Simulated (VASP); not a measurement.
Output of a VASP run:

### OSZICAR
```
       N       E                     dE             d eps       ncg     rms          rms(c)
DAV:   1     0.180921081516E+03    0.18092E+03   -0.67392E+03  3224   0.152E+03
DAV:   2    -0.517201063504E+01   -0.18609E+03   -0.18236E+03  3846   0.558E+02
DAV:   3    -0.196689712646E+02   -0.14497E+02   -0.13814E+02  5368   0.166E+02
DAV:   4    -0.201823827123E+02   -0.51341E+00   -0.49695E+00  5134   0.237E+01
DAV:   5    -0.201928892135E+02   -0.10507E-01   -0.10497E-01  5138   0.398E+00    0.137E+01
DAV:   6    -0.173413515062E+02    0.28515E+01   -0.13953E+01  4934   0.451E+01    0.497E+00
DAV:   7    -0.172947062067E+02    0.46645E-01   -0.26583E-01  5102   0.699E+00    0.324E+00
DAV:   8    -0.172678000470E+02    0.26906E-01   -0.79193E-02  4418   0.289E+00    0.644E-01
DAV:   9    -0.172660835080E+02    0.17165E-02   -0.26436E-03  5028   0.621E-01    0.319E-01
DAV:  10    -0.172656109499E+02    0.47256E-03   -0.37814E-03  4188   0.449E-01    0.862E-02
DAV:  11    -0.172655678375E+02    0.43112E-04   -0.25293E-04  5138   0.252E-01    0.446E-02
DAV:  12    -0.172655650453E+02    0.27923E-05   -0.23444E-05  4976   0.515E-02    0.244E-02
DAV:  13    -0.172655650151E+02    0.30120E-07   -0.90214E-06  4514   0.618E-02
   1 F= -.17265565E+02 E0= -.17264187E+02  d E =-.275595E-02  mag=    -0.0000     0.0000    -0.0000
       N       E                     dE             ncg
```

OUTCAR:
```
------------------------ aborting loop because EDIFF is reached ----------------------------------------
  FORCE on cell =-STRESS in cart. coord.  units (eV):
  Direction    XX          YY          ZZ          XY          YZ          ZX
  --------------------------------------------------------------------------------------
  Total        0.0051102      0.0051102      0.0051102     -0.0000000      0.0000000      0.0000000
  in kB        0.3366365      0.3366365      0.3366365     -0.0000000      0.0000000      0.0000000
  external PRESSURE =       0.3366365 kB  Pullay stress =       0.0000000 kB
  volume of cell :       24.32
      direct lattice vectors                 reciprocal lattice vectors
     0.000000000  2.299599403  2.299599403    -0.217429175  0.217429175  0.217429175
     2.299599403  0.000000000  2.299599403     0.217429175 -0.217429175  0.217429175
     2.299599403  2.299599403  0.000000000     0.217429175  0.217429175 -0.217429175
  FREE ENERGIE OF THE ION-ELECTRON SYSTEM (eV)
  ---------------------------------------------------
  free  energy   TOTEN  =       -17.2655650151 eV

  energy  without entropy=      -17.2628090695  energy(sigma->0) =      -17.26418704

 Ion:    1  E_soc:     -0.0073933

 Ion:    2  E_soc:     -0.0000296
```
(Selected blocks of OUTCAR.)

**POSCAR**
```
ScC
1
    0.0000000000     2.2995994031     2.2995994031
    2.2995994031     0.0000000000     2.2995994031
    2.2995994031     2.2995994031     0.0000000000
Sc C
1 1
Direct
  0.0000000000   0.0000000000   0.0000000000
  0.5000000000   0.5000000000   0.5000000000
```

Question: Write an INCAR and KPOINTS that could have produced this output.

Answer: One answer among several that fit: the input of the run itself, LDA (Ceperley-Alder, Perdew-Zunger) with spin-orbit coupling, plane waves, VASP's LDA PAW potentials (set 64).

**KPOINTS_OPT**
```
k-points along high-symmetry lines
8
Line-mode
Reciprocal
  0.000000   0.000000   0.000000 ! GAMMA
  0.500000   0.000000   0.500000 ! X

  0.500000   0.000000   0.500000 ! X
  0.625000   0.250000   0.625000 ! U

  0.375000   0.375000   0.750000 ! K
  0.000000   0.000000   0.000000 ! GAMMA

  0.000000   0.000000   0.000000 ! GAMMA
  0.500000   0.500000   0.500000 ! L

  0.500000   0.500000   0.500000 ! L
  0.500000   0.250000   0.750000 ! W

  0.500000   0.250000   0.750000 ! W
  0.500000   0.000000   0.500000 ! X
```

File KPOINTS:
```
kpoints
0
Gamma
12 12 12
```

### INCAR
```
ALGO = Normal
EDIFF = 1E-6
ENCUT = 520
GGA_COMPAT = .FALSE.
ISMEAR = 0
LASPH = .TRUE.
LCHARG = .FALSE.
LMAXMIX = 4
LREAL = .FALSE.
LSORBIT = .TRUE.
LWAVE = .FALSE.
MAGMOM = 0 0 0 0 0 0
NELM = 100
PREC = Accurate
SIGMA = 0.05
SYSTEM = ScC
```

POTCAR, in this order: Sc_sv C (LDA.64 set). Program: vasp_ncl.

The structure comes from a computed database's ScC entry (Fm-3m); how it stands against other phases isn't given here. It was relaxed first, which changed the volume by -5 %.
